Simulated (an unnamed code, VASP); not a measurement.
## Ir (ladder Ir chain) in two plane-wave programs

Wanted: the spread between two codes on one cell, functional and k mesh. The structure shown is the end of the unnamed-code relaxation below.

Program: the unnamed code. Level of theory: plane waves, with VASP 6.6.1 beside it; single point at PBE. Results are calculated unless marked as measured.

## (1) Set-up

The cell holds 2 atoms: 2 Ir. Cell: a = 9.000 Å, b = 7.500 Å, c = 2.438 Å, α = 90.0°, β = 90.0°, γ = 90.0°. Vacuum lies along a and b. The structure's axis is c.

## (2) the unnamed code: relaxation, PBE

The unnamed code runs on its default PAW (the set named soft_2) files.

This run makes the geometry at which the two programs are then compared.

Contents of input.yaml:

```yaml
crystal:
  lattice:
    - [9.0, 0.0, 0.0]
    - [0.0, 7.5, 0.0]
    - [0.0, 0.0, 2.75937]
  atoms:
    - { symbol: Ir, position: [0.369026667, 0.5, 0.0], spin: 1.0 }
    - { symbol: Ir, position: [0.630973333, 0.5, 0.5], spin: 1.0 }
magnetization:
  spin_polarized: true
kpoints:
  mp_grid: { grid: [1, 1, 29] }
scf:
  occupations: { method: fermi_dirac, width: 0.05 }
hamiltonian:
  xc: pbe
relax:
  cell: { fix: [a, b, alpha, beta, gamma] }
  max_steps: 60
```

Command:

```sh
> dft run input.yaml --threads 4 --pin off --max-ram 8192MiB --backend cpu --events-out ev --progress --plain --runs-dir out
```

Numbers of over 12 decimals in the logs are rounded to 6 here.

What it wrote:

```text
Engine: dft, x86_64-unknown-linux-gnu
Pseudopotentials: kind: paw
Pseudopotential: Ir, paw, valence charge 17, recommended cutoff 420 eV (normal), Ir.paw
Functional definition: PBE
  parameter kappa = 0.804
  parameter beta = 0.066725
  exchange = pbe_x(kappa = kappa, mu = beta*pi^2/3)
  correlation = pbe_c(beta = beta)
Crystal: 2 atoms, lattice volume = 186.257 Å³
Basis set: ecut = 420 eV, 3687 PW (Γ), exchange–correlation on 128×108×40 points (8 copies of the dense FFT grid, shifted against one another)
Bands: 22, of which v1, the nominal top of the filled ones, is band 17 counted from 1 (16 counted from 0)
Symmetry: 8 space group operations
Space group: Pmma (ITA 51), of the structure as read, at distance tolerance 5.7e-5 Å
Magnetic group: BNS 51.289 (UNI 387), of the structure as read, at distance tolerance 5.7e-5 Å
k-points: 15 of 29
Non-local potential: Ir, projectors of the file, l = 0: 3, l = 1: 2, l = 2: 2, l = 3: 1
PAW form: soft (Blöchl's): semilocal exchange-correlation on the pseudo side does not see the compensation charge
PAW one-centre angular grid: Ir, 590 points (default); XC on 64 Gauss nodes
Initial density: superposition of atomic densities (neutral atoms: chi_scale 0, normalization atom)
Starting moments: Σ|m| = 2 μB on 2 of 2 sites
Initial wavefunctions: pseudopotential atomic-orbital guess
Functional: x = pbe(κ = 0.804, μ = 0.219515), c = pbe(β = 0.066725)
SCF iter   1: F=—  HF=-23863.303734 eV  |F-HF|=—  |Δ(HF+E_count)|=         —  Δρ=1.26e-2 (↑1.26e-2 ↓1.21e-2)  dr2=1.94e0  dr2_m=5.97e-2  M=2.170 μB ∫|m|=2.173 μB  β_m=0.30  ethr=3.10e-3  ⟨swp⟩=6.0  Hψ=2944  notcnv=0
Mixer restart at iter 1: flushing history
preconditioner: auto → LDOS  [metal: Δε(μ)=0.014 eV  Ē_g=4.392 eV  σ=0.050 eV  W_gap=0.07  n_scr=20 (ndim 8)  ℏωp=11.5 eV  f_vac=0.616  D(μ)=8.11/eV (n_scr^D=72)]
spin=Collinear: LDOS preconditioning applied to the charge; magnetization (m = ρ↑ − ρ↓) channel mixes plain (no charge-response kernel on spin).
SCF iter   2: F=—  HF=-23863.356555 eV  |F-HF|=—  |Δ(HF+E_count)|=   5.28e-2  Δρ=8.31e-3 (↑8.31e-3 ↓7.05e-3)  dr2=4.46e-1  dr2_m=4.25e-2  M=2.311 μB ∫|m|=2.313 μB  β_m=0.43  ethr=3.10e-3  ⟨swp⟩=2.7  Hψ=1258  notcnv=0
SCF iter   3: F=—  HF=-23863.595633 eV  |F-HF|=—  |Δ(HF+E_count)|=   2.39e-1  Δρ=4.00e-3 (↑4.00e-3 ↓3.75e-3)  dr2=3.67e-2  dr2_m=1.76e-2  M=2.522 μB ∫|m|=2.532 μB  β_m=0.66  ethr=1.31e-3  ⟨swp⟩=2.2  Hψ=1041  notcnv=0
SCF iter   4: F=—  HF=-23863.741077 eV  |F-HF|=—  |Δ(HF+E_count)|=         —  Δρ=5.91e-3 (↑5.91e-3 ↓5.61e-3)  dr2=1.04e-2  dr2_m=5.15e-2  M=3.119 μB ∫|m|=3.142 μB  β_m=0.66  ethr=1.08e-4  ⟨swp⟩=2.6  Hψ=1156  notcnv=0
Mixer restart at iter 4: flushing history
SCF iter   5: F=—  HF=-23863.742600 eV  |F-HF|=—  |Δ(HF+E_count)|=   1.52e-3  Δρ=2.98e-3 (↑2.98e-3 ↓2.88e-3)  dr2=1.62e-3  dr2_m=1.38e-2  M=3.208 μB ∫|m|=3.240 μB  β_m=0.83  ethr=3.06e-5  ⟨swp⟩=2.2  Hψ=1212  notcnv=0
SCF iter   6: F=—  HF=-23863.746308 eV  |F-HF|=—  |Δ(HF+E_count)|=   3.71e-3  Δρ=7.43e-4 (↑7.43e-4 ↓6.75e-4)  dr2=7.74e-4  dr2_m=6.83e-4  M=3.348 μB ∫|m|=3.392 μB  β_m=0.77  ethr=4.78e-6  ⟨swp⟩=2.4  Hψ=1506  notcnv=0
SCF iter   7: F=—  HF=-23863.746396 eV  |F-HF|=—  |Δ(HF+E_count)|=   8.79e-5  Δρ=2.04e-4 (↑1.46e-4 ↓2.04e-4)  dr2=5.44e-5  dr2_m=4.29e-5  M=3.365 μB ∫|m|=3.412 μB  β_m=0.86  ethr=2.28e-6  ⟨swp⟩=2.9  Hψ=1244  notcnv=0
SCF iter   8: F=—  HF=-23863.746463 eV  |F-HF|=—  |Δ(HF+E_count)|=   6.72e-5  Δρ=5.51e-5 (↑5.51e-5 ↓4.96e-5)  dr2=2.78e-5  dr2_m=1.76e-6  M=3.377 μB ∫|m|=3.425 μB  β_m=0.78  ethr=1.60e-7  ⟨swp⟩=2.0  Hψ=1190  notcnv=0
SCF iter   9: F=—  HF=-23863.746461 eV  |F-HF|=—  |Δ(HF+E_count)|=   1.89e-6  Δρ=2.19e-5 (↑1.33e-5 ↓2.19e-5)  dr2=8.21e-7  dr2_m=3.54e-7  M=3.379 μB ∫|m|=3.428 μB  β_m=0.83  ethr=8.18e-8  ⟨swp⟩=2.0  Hψ=926  notcnv=0
SCF iter  10: F=—  HF=-23863.746462 eV  |F-HF|=—  |Δ(HF+E_count)|=   3.82e-7  Δρ=9.14e-6 (↑6.27e-6 ↓9.14e-6)  dr2=8.16e-8  dr2_m=7.26e-8  M=3.379 μB ∫|m|=3.428 μB  β_m=0.91  ethr=2.41e-9  ⟨swp⟩=2.5  Hψ=1153  notcnv=0
SCF iter  11: F=—  HF=-23863.746462 eV  |F-HF|=—  |Δ(HF+E_count)|=   1.22e-7  Δρ=4.09e-6 (↑1.05e-6 ↓4.09e-6)  dr2=1.66e-8  dr2_m=8.63e-9  M=3.379 μB ∫|m|=3.427 μB  β_m=0.96  ethr=2.40e-10  ⟨swp⟩=2.5  Hψ=1187  notcnv=0
SCF iter  12: F=-23863.746462 eV  HF=-23863.746462 eV  |F-HF|=4.77e-10  |Δ(HF+E_count)|=   1.19e-8  Δρ=1.09e-6 (↑3.27e-7 ↓1.09e-6)  dr2=1.32e-9  dr2_m=6.74e-10  M=3.379 μB ∫|m|=3.427 μB  ethr=4.89e-11  ⟨swp⟩=1.5  Hψ=2249  notcnv=0
SCF 1 converged in 12 iterations: F = -23863.746462 eV  dr2 = 1.32e-9
  greatest PAW one-centre occupation: 1.001 electrons in one spin orbital (limit 2), on the Ir atom at site 1 (counted from 0), in its partial waves of l = 1
[...]
iter 5 did not close the SCF: its close was put off for a magnetic moment that had not settled (scf_convergence_deferred on its scf_iter line)
SCF iter   5: F=-23864.710412 eV  HF=-23864.710412 eV  |F-HF|=9.99e-8  |Δ(HF+E_count)|=   3.16e-7  Δρ=4.39e-6 (↑4.12e-6 ↓4.39e-6)  dr2=1.28e-7  dr2_m=7.76e-9  M=1.289 μB ∫|m|=1.298 μB  β_m=0.80  ethr=4.14e-10  ⟨swp⟩=2.9  Hψ=2519  notcnv=0
iter 6 did not close the SCF: its close was put off for a magnetic moment that had not settled (scf_convergence_deferred on its scf_iter line)
SCF iter   6: F=-23864.710412 eV  HF=-23864.710412 eV  |F-HF|=1.02e-8  |Δ(HF+E_count)|=   1.78e-7  Δρ=2.52e-6 (↑1.65e-6 ↓2.52e-6)  dr2=1.11e-8  dr2_m=2.42e-9  M=1.289 μB ∫|m|=1.298 μB  β_m=0.81  ethr=3.77e-10  ⟨swp⟩=2.4  Hψ=2207  notcnv=0
SCF iter   7: F=-23864.710412 eV  HF=-23864.710412 eV  |F-HF|=7.06e-10  |Δ(HF+E_count)|=   1.74e-8  Δρ=7.20e-7 (↑4.66e-7 ↓7.20e-7)  dr2=3.99e-10  dr2_m=4.31e-10  M=1.289 μB ∫|m|=1.298 μB  ethr=3.28e-11  ⟨swp⟩=1.3  Hψ=1831  notcnv=0
SCF 7 converged in 7 iterations: F = -23864.710412 eV  dr2 = 3.99e-10
relax step   7: F+E_penalty+E_count = -23864.71041222 eV  Δ(F+E_penalty+E_count) = -2.282e-4 eV  max|allowed force component| = 1.091e-2 eV/Å  Δτ_max = 0.0007 Å  P = -0.039 GPa  Ω = 164.547 Å³  energy of the carried Pulay correction = +1.517e-3 eV  fix = [a, b, alpha, beta, gamma]  reactions: a +0.020, b -0.161 GPa  (7 SCF iters, dr2 threshold 1.41e-7 eV, accepted)
[...]
relax step   8: F+E_penalty+E_count = -23864.71041786 eV  Δ(F+E_penalty+E_count) = -5.641e-6 eV  max|allowed force component| = 2.962e-4 eV/Å  Δτ_max = 0.0005 Å  P = -0.054 GPa  Ω = 164.546 Å³  energy of the carried Pulay correction = +1.517e-3 eV  fix = [a, b, alpha, beta, gamma]  reactions: a -0.003, b -0.161 GPa  (5 SCF iters, dr2 threshold 7.44e-9 eV, accepted)
[...]
relax step   9: F+E_penalty+E_count = -23864.70727331 eV  Δ(F+E_penalty+E_count) = +3.145e-3 eV  max|allowed force component| = 7.543e-4 eV/Å  Δτ_max = 0.0000 Å  P = -0.049 GPa  Ω = 164.546 Å³  fix = [a, b, alpha, beta, gamma]  reactions: a +0.004, b -0.160 GPa  stress off target by 9.95e-3 GPa on what of the cell is left free  SCF on the basis re-selected at this cell (its energy is not comparable with the rows above)  (10 SCF iters)
basis re-selected at this cell: Δ(F+E_penalty+E_count) = +3.145e-3 eV, ΔP = +0.006 GPa vs the last step (what re-selecting the basis moved, of the pressure what is left beyond the Pulay correction that the steps carried, after the strain that the cell walked since its last selection, with what the two solves' SCF thresholds leave and, on support functions, any second-order correction that the steps lacked; it is no measure of the basis error at this ecutwfc). The dense FFT grid was sized anew with the basis: this SCF ran on 64×54×18 points, the steps before it on 64×54×20, so part of this shift can come from that change (see relax.cell in the input reference). [rest of the remark cut]
SCF converged after 10 iterations
Magnetization: 1.2927 μB (17.6463 up, 16.3537 down)
Absolute magnetization: 1.3021 μB (∫|ρ↑−ρ↓|, with the PAW one-centre terms)
Spin contamination: 0.0069 ħ² per cell (⟨S²⟩ above its minimum at these occupations)
Per-site moments (μB) at R_I (Å): [(0.498580, 1.005561), (0.498580, 1.005561)]
Free energy (F): -23864.707273 eV
Harris-Foulkes:  -23864.707273 eV  (|F-HF|=3.64e-12)
Internal energy: -23864.664542 eV  (E = F + TS)
E sigma→0 (E₀):  -23864.685908 eV
Entropy (-TS):   -0.042731 eV (-21.366 meV/atom)
Fermi energy:    -0.176532 eV
--- Per-component energies (eV) ---
  E_band       = -1000.554937
  E_kinetic    = 1239.708273
  E_local      = -10467.169133  (includes V_loc(G=0)·N_el)
  E_nonlocal   = 151.454710
  E_hartree    = 4566.097375
  E_xc         = -529.062299
  E_vxc        = -590.523984  (∫ρ·V_xc dr)
  E_paw        = -18448.426450  (= ΣΔE_a)
  E_vpaw       = -466.219717  (= ΣTr[D̂ρ^β])
  E_aug_tail   = 0.000126  (compensation charges beyond the density's cutoff)
  E_ewald      = -377.267144
  E_smearing   = -0.042731  (= −TS)
  E_closure    = 0.000000  (closes the sum)
  Σ components = -23864.707273   (vs F -23864.707273, Δ=0.00e0)
--- Forces (eV/Å), atoms counted from 1 ---
  atom   1  Ir    -0.00075427     0.00000000     0.00000000
  atom   2  Ir     0.00075427     0.00000000     0.00000000
  max |Σ_I F_I| component: 1.08e-19 eV/Å
--- Stress (GPa, compression-positive) ---
        0.004260       0.000000       0.000000
        0.000000      -0.159995       0.000000
        0.000000       0.000000       0.009954
  P = ⅓ Tr σ = -0.0486 GPa (-0.486 kbar)
--- Relaxed structure (8 steps of the walk, 7 accepted, 1 SCFs on fresh bases) ---
  F+E_penalty+E_count = -23864.70727331 eV   max|allowed force component| = 7.543e-4 eV/Å   (the final SCF, on the basis selected at the relaxed cell)
  cell:  # Å, volume = 164.5464 Å³
    - [9.0, 0.0, 0.0]
    - [0.0, 7.5, 0.0]
    - [0.0, 0.0, 2.437724]
  atoms:
    - { symbol: Ir, position: [0.375548, 0.5, 0.0] }
    - { symbol: Ir, position: [0.624452, 0.5, 0.5] }
```

Elapsed: 7.6 s, on 4 threads of AMD EPYC 9R45 (Zen 5), shared host; peak memory 0.56 GiB.

Reading the cycles: dr2 is the Hartree energy of the density residual (eV), the measure of convergence; HF is the Harris–Foulkes estimate of the energy, which meets the free energy F at convergence.

## (3) VASP: single point, PBE

The same cell, functional, mesh and smearing now go to VASP, with its own data sets and cutoff.

Lines of VASP's logs that name or quote its potential files are left out.

Contents of INCAR:

```
SYSTEM = Ir
PREC = Accurate
ENCUT = 400
EDIFF = 1E-06
NELM = 100
ISMEAR = -1
SIGMA = 0.05
LREAL = .FALSE.
ALGO = Normal
GGA = PE
NBANDS = 16
ISPIN = 2
MAGMOM = 0.5 0.5
LMAXMIX = 4
LORBIT = 11
LWAVE = .FALSE.
LCHARG = .FALSE.
KPAR = 2
NCORE = 2
ISIF = 2
```

Contents of POSCAR:

```
Ir
1.0
    9.0000000000      0.0000000000      0.0000000000
    0.0000000000      7.5000000000      0.0000000000
    0.0000000000      0.0000000000      2.4377243452
Ir
2
Direct
    0.3755482420      0.5000000000      0.0000000000
    0.6244517580      0.5000000000      0.5000000000
```

Contents of KPOINTS:

```
Automatic mesh
0
Gamma
1 1 29
0 0 0
```

The projector-augmented-wave data sets are Ir (PBE family, release 64).

Command:

```sh
> mpirun -np 4 vasp_std
```

What it wrote:

```text
[banner, memory and clock lines left out]
running    4 mpi-ranks, on    1 nodes
 distrk:  each k-point on    2 cores,    2 groups
 distr:  one band on    2 cores,    1 groups

 POSCAR found type information on POSCAR Ir
 POSCAR found :  1 types and       2 ions
 LDA part: xc-table for (Slater+PW92), standard interpolation
 POSCAR, INCAR and KPOINTS ok, starting setup
 FFT: planning ... GRIDC
 FFT: planning ... GRID_SOFT
 FFT: planning ... GRID
 WAVECAR not read
 entering main loop
       N       E                     dE             d eps       ncg     rms          rms(c)
DAV:   1     0.107812937236E+03    0.10781E+03   -0.52441E+03   968   0.674E+02
DAV:   2    -0.218820480272E+01   -0.11000E+03   -0.97385E+02  1016   0.207E+02
DAV:   3    -0.124251664516E+02   -0.10237E+02   -0.94145E+01  1304   0.592E+01
DAV:   4    -0.126064553332E+02   -0.18129E+00   -0.18076E+00   984   0.109E+01
DAV:   5    -0.126092975717E+02   -0.28422E-02   -0.28421E-02  1224   0.109E+00    0.137E+01
DAV:   6    -0.118312126058E+02    0.77808E+00   -0.16879E+00  1008   0.119E+01    0.671E+00
DAV:   7    -0.117802586589E+02    0.50954E-01   -0.29162E-01  1128   0.369E+00    0.224E+00
DAV:   8    -0.117710395688E+02    0.92191E-02   -0.40777E-02  1072   0.112E+00    0.703E-01
DAV:   9    -0.117711706118E+02   -0.13104E-03   -0.48682E-03  1008   0.465E-01    0.298E-01
DAV:  10    -0.117909165395E+02   -0.19746E-01   -0.34355E-03   992   0.313E-01    0.265E-01
DAV:  11    -0.118030176320E+02   -0.12101E-01   -0.27100E-03  1048   0.231E-01    0.129E-01
DAV:  12    -0.118080522735E+02   -0.50346E-02   -0.19237E-03  1024   0.180E-01    0.843E-02
DAV:  13    -0.118095223652E+02   -0.14701E-02   -0.82513E-04   976   0.152E-01    0.200E-02
DAV:  14    -0.118095033603E+02    0.19005E-04   -0.60366E-05   960   0.555E-02    0.964E-03
DAV:  15    -0.118095111541E+02   -0.77938E-05   -0.16893E-05   960   0.303E-02    0.555E-03
DAV:  16    -0.118095088291E+02    0.23250E-05   -0.92216E-06   944   0.214E-02    0.368E-03
DAV:  17    -0.118095070837E+02    0.17454E-05   -0.41279E-06   920   0.139E-02    0.344E-03
DAV:  18    -0.118095074259E+02   -0.34214E-06   -0.96002E-07   904   0.719E-03
   1 F= -.11809507E+02 E0= -.11788076E+02  d E =-.428633E-01  mag=     1.3954
```

(Part 1 of 2 ends here.)

[Lines on the potential files, build, host, timing and source positions are cut from VASP's logs without a mark.]

[Logs are printed without paths, hosts, clocks, repeated set-up lines and the standing remarks that a program may print on its own settings, such as how far it seeks lower states.]

[Hosts, paths, dates, database ids (printed as entryN), source tags and the programs' standing remarks are cut or masked in the printed files.]
